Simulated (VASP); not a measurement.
Level of theory: PBEsol GGA, VASP's PBE PAW potentials (set 64) (plane waves; VASP).

VASP ran on this input.

### KPOINTS
```
k-points along high-symmetry lines
15
Line-mode
Reciprocal
  0.000000   0.000000   0.000000 ! GAMMA
  0.500000   0.000000   0.500000 ! X

  0.500000   0.000000   0.500000 ! X
  0.625000   0.250000   0.625000 ! U

  0.375000   0.375000   0.750000 ! K
  0.000000   0.000000   0.000000 ! GAMMA

  0.000000   0.000000   0.000000 ! GAMMA
  0.500000   0.500000   0.500000 ! L

  0.500000   0.500000   0.500000 ! L
  0.500000   0.250000   0.750000 ! W

  0.500000   0.250000   0.750000 ! W
  0.500000   0.000000   0.500000 ! X
```

File POSCAR:
```
EuO
1
    0.0000000000     2.4488789183     2.4488789183
    2.4488789183     0.0000000000     2.4488789183
    2.4488789183     2.4488789183     0.0000000000
Eu O
1 1
Direct
  0.0000000000   0.0000000000   0.0000000000
  0.5000000000   0.5000000000   0.5000000000
```

**INCAR**
```
ICHARG  =  11   # fixed density
EDIFF  =  1E-7
ALGO  =  Normal   # blocked Davidson
LMAXMIX  =  6   # l cut-off of mixed one-centre charges
LREAL  =  .FALSE.   # projection in real space or not
SYSTEM  =  EuO
PREC  =  Accurate
ISMEAR  =  0   # Gaussian
LWAVE  =  .FALSE.
LASPH  =  .TRUE.
LCHARG  =  .FALSE.
NELM  =  100   # most electronic steps
SIGMA  =  0.05   # width (eV)
GGA  =  PS
LORBIT  =  11
ENCUT  =  520   # plane-wave cut-off (eV)
```

POTCAR, in this order: Eu_2 O (PBE.64 set). Program: vasp_std. Read from the step before: CHGCAR.

What VASP printed:

OUTCAR:
```
 ion  position               nearest neighbor table
   1  0.000  0.000  0.000-   2 2.45   2 2.45   2 2.45   2 2.45   2 2.45   2 2.45
   2  0.500  0.500  0.500-   1 2.45   1 2.45   1 2.45   1 2.45   1 2.45   1 2.45
  LATTYP: Found a face centered cubic cell.
 ALAT       =     4.8977578366
 Subroutine PRICEL returns:
 Original cell was already a primitive cell.
 Subroutine GETGRP returns: Found 48 space group operations
The static configuration has the point symmetry O_h .
The dynamic configuration has the point symmetry O_h .
 Subroutine INISYM returns: Found 48 space group operations
   k-points           NKPTS =     90   k-points in BZ     NKDIM =     90   number of bands    NBANDS=     11
   number of dos      NEDOS =    301   number of ions     NIONS =      2
   total plane-waves  NPLWV =  21952
   dimension x,y,z NGX =    28 NGY =   28 NGZ =   28
   dimension x,y,z NGXF=    56 NGYF=   56 NGZF=   56
   ions per type =               1   1
   PREC   = accura    normal or accurate (medium, high low for compatibility)
   ISTART =      0    job   : 0-new  1-cont  2-samecut
   ICHARG =     11    charge: 1-file 2-atom 10-const
   ISPIN  =      1    spin polarized calculation?
   LNONCOLLINEAR =      F non collinear calculations
   LSORBIT =      F    spin-orbit coupling
   INIWAV =      1    electr: 0-lowe 1-rand  2-diag
   ENCUT  =  520.0 eV  38.22 Ry    6.18 a.u.   6.44  6.44  6.44*2*pi/ulx,y,z
   NELM   =    100;   NELMIN=  2; NELMDL= -5     # of ELM steps
   EDIFF  = 0.1E-06   stopping-criterion for ELM
   LREAL  =      F    real-space projection
   NLSPLINE    = F    spline interpolate recip. space projectors
   LMAXMIX     =    6 max onsite mixed and CHGCAR
   VOSKOWN=      0    Vosko Wilk Nusair interpolation
   EDIFFG = 0.1E-05   stopping-criterion for IOM
   NSW    =      0    number of steps for IOM
   NBLOCK =      1;   KBLOCK =      1    inner block; outer block
   IBRION =     -1    ionic relax: 0-MD 1-quasi-New 2-CG
   NFREE  =      0    steps in history (QN), initial steepest desc. (CG)
   ISIF   =      2    stress and relaxation
   ISYM   =      2    0-nonsym 1-usesym 2-fastsym
   TEIN   =    0.0    initial temperature
   TEBEG  =    0.0;   TEEND  =   0.0 temperature during run
   SMASS  =  -3.00    Nose mass-parameter (am)
   PSTRESS=    0.0 pullay stress
   NELECT =      14.0000    total number of electrons
   EFERMI =   0.00;   METHOD = LEGACY
   ISMEAR =     0;   SIGMA  =   0.05  broadening in eV -4-tet -1-fermi 0-gaus
   IALGO  =     38    algorithm
   LDIAG  =      T    sub-space diagonalisation (order eigenvalues)
   IMIX   =      4    mixing-type and parameters
     AMIX     =   0.40;   BMIX     =  1.00
     AMIX_MAG =   1.60;   BMIX_MAG =  1.00
     AMIN     =   0.10
   GGA     = PS    functional components
   VOSKOWN =     0    Vosko Wilk Nusair interpolation
   LHFCALC =     F    Hartree Fock is set to
   LHFONE  =     F    Hartree Fock one center treatment
   AEXX    =    0.0000 exact exchange contribution
   IVDW    =     0    specifies the selected vdW correction
   LEPSILON=     F    determine dielectric tensor
   LRPA    =     F    only Hartree local field effects (RPA)
  energy-cutoff  :      520.00
  volume of cell :       29.37
      direct lattice vectors                 reciprocal lattice vectors
     0.000000000  2.448878918  2.448878918    -0.204175060  0.204175060  0.204175060
     2.448878918  0.000000000  2.448878918     0.204175060 -0.204175060  0.204175060
     2.448878918  2.448878918  0.000000000     0.204175060  0.204175060 -0.204175060
 k-point     1 :   0.0000 0.0000 0.0000  plane waves:     749
 k-point     2 :   0.0357 0.0000 0.0357  plane waves:     793
 k-point     3 :   0.0714 0.0000 0.0714  plane waves:     801
 k-point     4 :   0.1071 0.0000 0.1071  plane waves:     797
 k-point     5 :   0.1429 0.0000 0.1429  plane waves:     797
 k-point     6 :   0.1786 0.0000 0.1786  plane waves:     801
 k-point     7 :   0.2143 0.0000 0.2143  plane waves:     801
 k-point     8 :   0.2500 0.0000 0.2500  plane waves:     817
 k-point     9 :   0.2857 0.0000 0.2857  plane waves:     801
 k-point    10 :   0.3214 0.0000 0.3214  plane waves:     801
...
```

OSZICAR:
```
       N       E                     dE             d eps       ncg     rms          rms(c)
DAV:   1     0.831323151640E+02    0.83132E+02   -0.62863E+03  2063   0.122E+03
DAV:   2    -0.364230967110E+01   -0.86775E+02   -0.81651E+02  2758   0.318E+02
DAV:   3    -0.120231264706E+02   -0.83808E+01   -0.73538E+01  3238   0.911E+01
DAV:   4    -0.121978343583E+02   -0.17471E+00   -0.17402E+00  3114   0.106E+01
DAV:   5    -0.121991066556E+02   -0.12723E-02   -0.12716E-02  2870   0.733E-01
DAV:   6    -0.121991249903E+02   -0.18335E-04   -0.18333E-04  2876   0.784E-02
DAV:   7    -0.121991252531E+02   -0.26282E-06   -0.26284E-06  2961   0.904E-03
DAV:   8    -0.121991252560E+02   -0.29058E-08   -0.28919E-08  2057   0.852E-04
   1 F= -.12199125E+02 E0= -.12199125E+02  d E =-.366643E-16
```

OUTCAR:
```
 val. band max:        1.6618128386   @ k =   0.5000   0.0000   0.5000

 cond. band min:       4.1228601468   @ k =   0.5000   0.0000   0.5000



 k-point     1 :       0.0000    0.0000    0.0000
  band No.  band energies     occupation
      1     -13.7895      2.00000
      2     -12.4401      2.00000
      3     -12.4401      2.00000
      4     -12.4401      2.00000
      5       1.5426      2.00000
      6       1.5426      2.00000
      7       1.5426      2.00000
      8       6.2907      0.00000
      9       7.6334      0.00000
     10       7.6334      0.00000
     11       7.6334      0.00000

 k-point     2 :       0.0357    0.0000    0.0357
  band No.  band energies     occupation
      1     -13.8731      2.00000
      2     -12.4486      2.00000
      3     -12.4486      2.00000
      4     -12.3536      2.00000
      5       1.4198      2.00000
      6       1.5350      2.00000
      7       1.5350      2.00000
      8       6.3889      0.00000
      9       7.5491      0.00000
     10       7.7063      0.00000
     11       7.7063      0.00000

 k-point     3 :       0.0714    0.0000    0.0714
  band No.  band energies     occupation
      1     -14.0681      2.00000
      2     -12.4735      2.00000
      3     -12.4735      2.00000
      4     -12.1521      2.00000
      5       1.1047      2.00000
      6       1.5147      2.00000
      7       1.5147      2.00000
      8       6.6405      0.00000
      9       7.3168      0.00000
     10       7.9210      0.00000
     11       7.9210      0.00000

 k-point     4 :       0.1071    0.0000    0.1071
  band No.  band energies     occupation
      1     -14.2966      2.00000
      2     -12.5134      2.00000
      3     -12.5134      2.00000
      4     -11.9246      2.00000
      5       0.7077      2.00000
      6       1.4883      2.00000
      7       1.4883      2.00000
      8       6.9666      0.00000
      9       6.9831      0.00000
     10       8.2655      0.00000
...
```

The 4f electrons are frozen in the core of the lanthanide potential, so 4f levels, which can set the real gap, and their magnetism are missing. The density is held fixed in this step, so its total energy and stress have no physical meaning.

The compound is EuO in the rock salt structure. It was relaxed first, which changed the volume by -13 %.
